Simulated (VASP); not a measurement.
Calculation: SCAN meta-GGA, VASP's PBE PAW potentials (set 64) (plane waves; VASP).

A VASP calculation is set up with these files.

### INCAR
```
LASPH = .True.
NUPDOWN = 0
ENCUT = 520   ! plane-wave cut-off (eV)
LMIXTAU = .True.
ISPIN = 2   ! spin-polarised
NELM = 200
SIGMA = 0.01   ! width (eV)
LREAL = .False.   ! projection in real space or not
ALGO = All   ! all-band CG
ISMEAR = 0   ! Gaussian
LCHARG = .False.
SYSTEM = Mg atom
MAGMOM = 0
LWAVE = .False.
ISYM = 0
METAGGA = SCAN
EDIFF = 1E-6
LORBIT = 10
PREC = Normal
```

### KPOINTS
```
K-points
0
Gamma
  1 1 1
0 0 0
```

**POSCAR**
```
Mg atom
1
   12.0000000000     0.0000000000     0.0000000000
    0.0000000000    12.5000000000     0.0000000000
    0.0000000000     0.0000000000    13.0000000000
Mg
1
Direct
  0.0000000000   0.0000000000   0.0000000000
```

POTCAR, in this order: Mg (PBE.64 set). Program: vasp_gam. Read from the step before: WAVECAR.

What VASP printed:

File OUTCAR:
```
 ion  position               nearest neighbor table
   1  0.000  0.000  0.000-
 Subroutine IBZKPT returns following result:
 Found      1 irreducible k-points:

 Following reciprocal coordinates:
            Coordinates               Weight
  0.000000  0.000000  0.000000      1.000000
   k-points           NKPTS =      1   k-points in BZ     NKDIM =      1   number of bands    NBANDS=      5
   number of dos      NEDOS =    301   number of ions     NIONS =      1
   total plane-waves  NPLWV = 392000
   dimension x,y,z NGX =    70 NGY =   70 NGZ =   80
   dimension x,y,z NGXF=   140 NGYF=  140 NGZF=  160
   ions per type =               1
   PREC   = normal    normal or accurate (medium, high low for compatibility)
   ISTART =      1    job   : 0-new  1-cont  2-samecut
   ICHARG =      0    charge: 1-file 2-atom 10-const
   ISPIN  =      2    spin polarized calculation?
   LNONCOLLINEAR =      F non collinear calculations
   LSORBIT =      F    spin-orbit coupling
   INIWAV =      1    electr: 0-lowe 1-rand  2-diag
   ENCUT  =  520.0 eV  38.22 Ry    6.18 a.u.  22.31 23.24 24.17*2*pi/ulx,y,z
   NELM   =    200;   NELMIN=  2; NELMDL=  0     # of ELM steps
   EDIFF  = 0.1E-05   stopping-criterion for ELM
   LREAL  =      F    real-space projection
   NLSPLINE    = F    spline interpolate recip. space projectors
   LMAXMIX     =    2 max onsite mixed and CHGCAR
   VOSKOWN=      0    Vosko Wilk Nusair interpolation
   EDIFFG = 0.1E-04   stopping-criterion for IOM
   NSW    =      0    number of steps for IOM
   NBLOCK =      1;   KBLOCK =      1    inner block; outer block
   IBRION =     -1    ionic relax: 0-MD 1-quasi-New 2-CG
   NFREE  =      0    steps in history (QN), initial steepest desc. (CG)
   ISIF   =      2    stress and relaxation
   ISYM   =      0    0-nonsym 1-usesym 2-fastsym
   TEIN   =    0.0    initial temperature
   TEBEG  =    0.0;   TEEND  =   0.0 temperature during run
   SMASS  =  -3.00    Nose mass-parameter (am)
   PSTRESS=    0.0 pullay stress
   NELECT =       2.0000    total number of electrons
   EFERMI =   0.00;   METHOD = LEGACY
   ISMEAR =     0;   SIGMA  =   0.01  broadening in eV -4-tet -1-fermi 0-gaus
   IALGO  =     58    algorithm
   LDIAG  =      T    sub-space diagonalisation (order eigenvalues)
   IMIX   =      4    mixing-type and parameters
     AMIX     =   0.40;   BMIX     =  1.00
     AMIX_MAG =   1.60;   BMIX_MAG =  1.00
     AMIN     =   0.10
   METAGGA = SCAN    functional components
   VOSKOWN =     0    Vosko Wilk Nusair interpolation
   LHFCALC =     F    Hartree Fock is set to
   LHFONE  =     F    Hartree Fock one center treatment
   AEXX    =    0.0000 exact exchange contribution
   IVDW    =     0    specifies the selected vdW correction
   LEPSILON=     F    determine dielectric tensor
   LRPA    =     F    only Hartree local field effects (RPA)
  energy-cutoff  :      520.00
  volume of cell :     1950.00
      direct lattice vectors                 reciprocal lattice vectors
    12.000000000  0.000000000  0.000000000     0.083333333  0.000000000  0.000000000
     0.000000000 12.500000000  0.000000000     0.000000000  0.080000000  0.000000000
     0.000000000  0.000000000 13.000000000     0.000000000  0.000000000  0.076923077
 k-point     1 :   0.0000 0.0000 0.0000  plane waves:   26244
 maximum number of plane-waves:     26244
```

OSZICAR:
```
       N       E                     dE             d eps       ncg     rms           ort
SDA:   1    -0.324252881930E+01   -0.32425E+01    0.00000E+00     5   0.278E-01   0.000E+00
CGA:   2    -0.325071193584E+01   -0.81831E-02   -0.80327E-02     5   0.944E-03   0.141E-02
CGA:   3    -0.325117759130E+01   -0.46566E-03   -0.45100E-03     5   0.111E-03   0.590E-04
SDA:   4    -0.325122777630E+01   -0.50185E-04   -0.62492E-04     5   0.349E-04  -0.416E-04
SDA:   5    -0.325123578208E+01   -0.80058E-05   -0.82926E-05     5   0.544E-05   0.115E-04
SDA:   6    -0.325123690761E+01   -0.11255E-05   -0.12394E-05     5   0.204E-05   0.318E-05
SDA:   7    -0.325123746906E+01   -0.56145E-06   -0.55084E-06     5   0.791E-06   0.122E-05
   1 F= -.32512375E+01 E0= -.32512375E+01  d E =-.102656E-11  mag=     0.0000
```

OUTCAR:
```
------------------------ aborting loop because EDIFF is reached ----------------------------------------
  FORCE on cell =-STRESS in cart. coord.  units (eV):
  Direction    XX          YY          ZZ          XY          YZ          ZX
  --------------------------------------------------------------------------------------
  Total       -0.0043742     -0.0042873     -0.0005433     -0.0000035      0.0000154     -0.0000106
  in kB       -0.0035939     -0.0035226     -0.0004464     -0.0000029      0.0000126     -0.0000087
  external PRESSURE =      -0.0025210 kB  Pullay stress =       0.0000000 kB
  volume of cell :     1950.00
      direct lattice vectors                 reciprocal lattice vectors
    12.000000000  0.000000000  0.000000000     0.083333333  0.000000000  0.000000000
     0.000000000 12.500000000  0.000000000     0.000000000  0.080000000  0.000000000
     0.000000000  0.000000000 13.000000000     0.000000000  0.000000000  0.076923077
 POSITION                                       TOTAL-FORCE (eV/Angst)
 -----------------------------------------------------------------------------------
      0.00000      0.00000      0.00000         0.000008      0.000008      0.000001
 -----------------------------------------------------------------------------------
    total drift:                                0.000008      0.000008      0.000001
  FREE ENERGIE OF THE ION-ELECTRON SYSTEM (eV)
  ---------------------------------------------------
  free  energy   TOTEN  =        -3.2512374691 eV

  energy  without entropy=       -3.2512374691  energy(sigma->0) =       -3.25123747

 total charge

# of ion       s       p       d       tot
------------------------------------------
    1        0.353   0.000   0.000   0.353

 magnetization (x)

# of ion       s       p       d       tot
------------------------------------------
    1       -0.000   0.000   0.000  -0.000
```
(Selected blocks of OUTCAR.)

The atom is in its ground state, the closed-shell 3s² singlet.

The cell is a free atom in a box.
